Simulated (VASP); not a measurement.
OSZICAR of a VASP run on CsI (CsCl type):

**OSZICAR**
```
       N       E                     dE             d eps       ncg     rms          rms(c)
DAV:   1     0.856318669614E+02    0.85632E+02   -0.68292E+03   480   0.114E+03
DAV:   2    -0.302033197533E+00   -0.85934E+02   -0.78958E+02   688   0.172E+02
DAV:   3    -0.575302245541E+01   -0.54510E+01   -0.54260E+01   620   0.489E+01
DAV:   4    -0.581290362896E+01   -0.59881E-01   -0.59862E-01   556   0.632E+00
DAV:   5    -0.581366271042E+01   -0.75908E-03   -0.75890E-03   600   0.727E-01    0.265E+00
DAV:   6    -0.571450910032E+01    0.99154E-01   -0.12831E-01   548   0.215E+00    0.181E+00
DAV:   7    -0.569209548301E+01    0.22414E-01   -0.11001E-01   560   0.194E+00    0.580E-01
DAV:   8    -0.569166338882E+01    0.43209E-03   -0.10347E-02   544   0.712E-01    0.171E-01
DAV:   9    -0.569161470154E+01    0.48687E-04   -0.34233E-04   612   0.146E-01    0.114E-01
DAV:  10    -0.569158627879E+01    0.28423E-04   -0.24117E-04   548   0.896E-02    0.521E-02
DAV:  11    -0.569158004165E+01    0.62371E-05   -0.34978E-05   556   0.448E-02    0.974E-03
DAV:  12    -0.569158013304E+01   -0.91389E-07   -0.15623E-06   496   0.917E-03
   1 F= 0.23625650E+01 E0= 0.23625650E+01  d E =0.236257E+01
       N       E                     dE             d eps       ncg     rms          rms(c)
DAV:   1    -0.100549785809E+02   -0.43634E+01   -0.14562E+02   508   0.835E+01    0.186E+01
DAV:   2    -0.492756898058E+01    0.51274E+01   -0.60429E+00   496   0.172E+01    0.705E+00
DAV:   3    -0.324234383325E+01    0.16852E+01   -0.41522E+00   480   0.125E+01    0.519E+00
DAV:   4    -0.323454735745E+01    0.77965E-02   -0.58069E-02   540   0.186E+00    0.277E+00
DAV:   5    -0.321453013340E+01    0.20017E-01   -0.50896E-02   512   0.145E+00    0.688E-01
DAV:   6    -0.321435187589E+01    0.17826E-03   -0.12944E-03   536   0.307E-01    0.214E-01
DAV:   7    -0.321436082456E+01   -0.89487E-05   -0.77084E-05   548   0.690E-02    0.117E-01
DAV:   8    -0.321435907621E+01    0.17484E-05   -0.97032E-06   548   0.239E-02    0.272E-02
DAV:   9    -0.321435900980E+01    0.66408E-07   -0.37708E-07   288   0.526E-03
   2 F= 0.27059251E+01 E0= 0.27059251E+01  d E =0.343360E+00
       N       E                     dE             d eps       ncg     rms          rms(c)
DAV:   1    -0.732582061391E+01   -0.41115E+01   -0.44044E+01   508   0.393E+01    0.725E+00
DAV:   2    -0.560300420505E+01    0.17228E+01   -0.22211E+00   484   0.101E+01    0.331E+00
DAV:   3    -0.503436886757E+01    0.56864E+00   -0.17220E+00   500   0.799E+00    0.225E+00
DAV:   4    -0.503429767519E+01    0.71192E-04   -0.21210E-02   536   0.109E+00    0.207E+00
DAV:   5    -0.502915859478E+01    0.51391E-02   -0.35797E-03   540   0.424E-01    0.447E-01
DAV:   6    -0.502838201243E+01    0.77658E-03   -0.73418E-04   528   0.195E-01    0.170E-01
DAV:   7    -0.502823303520E+01    0.14898E-03   -0.19798E-04   520   0.963E-02    0.600E-02
DAV:   8    -0.502820498725E+01    0.28048E-04   -0.50804E-05   560   0.490E-02    0.491E-02
DAV:   9    -0.502819923160E+01    0.57556E-05   -0.93140E-06   516   0.209E-02    0.821E-03
DAV:  10    -0.502819900808E+01    0.22352E-06   -0.48495E-06   540   0.141E-02
   3 F= 0.20937969E+01 E0= 0.20937969E+01  d E =-.268768E+00
       N       E                     dE             d eps       ncg     rms          rms(c)
DAV:   1    -0.499579842791E+01    0.32401E-01   -0.33826E-02   508   0.114E+00    0.214E-01
DAV:   2    -0.499449822458E+01    0.13002E-02   -0.16560E-03   484   0.274E-01    0.902E-02
DAV:   3    -0.499408887569E+01    0.40935E-03   -0.12104E-03   504   0.209E-01    0.520E-02
DAV:   4    -0.499408634505E+01    0.25306E-05   -0.18133E-05   528   0.318E-02    0.267E-02
DAV:   5    -0.499408443842E+01    0.19066E-05   -0.42853E-06   564   0.133E-02    0.373E-03
DAV:   6    -0.499408439423E+01    0.44193E-07   -0.15745E-07   256   0.339E-03
   4 F= 0.20932104E+01 E0= 0.20932104E+01  d E =-.269355E+00
```

Q: Which electronic solver shows in the log?

A: It is blocked Davidson (ALGO = Normal, or the opening steps of other solvers). The INCAR had ALGO = Normal.

Q: Can the final energy be trusted as converged?

A: Self-consistency was reached. It stopped with EDIFF = 1E-6, NELM = 100, NSW = 40 and EDIFFG = -0.02 after 4 ionic steps (LDA (Ceperley-Alder, Perdew-Zunger), plane waves, VASP's LDA PAW potentials (set 64)). Energy and stress use the plane-wave basis of the starting cell.

The compound is CsI in the CsCl type structure. This run relaxes it under an external pressure of 20 GPa. Symmetry was kept, so distortions that lower it aren't found.
